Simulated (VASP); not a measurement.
Data:

```
SrZrN2
1.0
    1.67558     0.96740     5.87601
   -1.67558     0.96740     5.87601
    0.00000    -1.93480     5.87601
Sr Zr N
1 1 2
Direct
  0.00000   0.00000   0.00000
  0.50000   0.50000   0.50000
  0.76651   0.76651   0.76651
  0.23349   0.23349   0.23349
```

These are PBEsol GGA, VASP's PBE PAW potentials (set 64) (plane waves; VASP 6.6.1) values and carry that method's errors. Numerical set-up: 520 eV cut-off, Gaussian smearing of 0.050 eV, potentials Sr_sv Zr_sv N.

Q: Give the energies of bands 11 to 19 at the high-symmetry points, in eV from the valence-band maximum.

A: 
```tsv
band	Γ	T	H2	L	S0	F
11	-4.34	-3.24	-3.29	-3.73	-3.30	-4.56
12	-2.93	-2.75	-2.96	-2.75	-2.98	-2.77
13	-2.93	-2.75	-2.61	-2.27	-2.60	-2.65
14	-0.21	-2.02	-1.89	-1.84	-1.87	-1.75
15	0.00	-0.50	-1.80	-1.80	-1.85	-0.56
16	0.00	-0.50	-1.32	-1.09	-1.27	-0.48
17	2.35	2.90	2.52	2.07	2.58	0.16
18	2.61	2.90	3.84	2.43	4.08	4.73
19	2.61	3.12	4.33	4.75	4.11	4.88
```

The gap is indirect, 0.16 eV, from the valence maximum at Γ to the conduction minimum at F.

The structure comes from a computed database's SrZrN2 entry (R-3m); how it stands against other phases isn't given here. It was relaxed first.
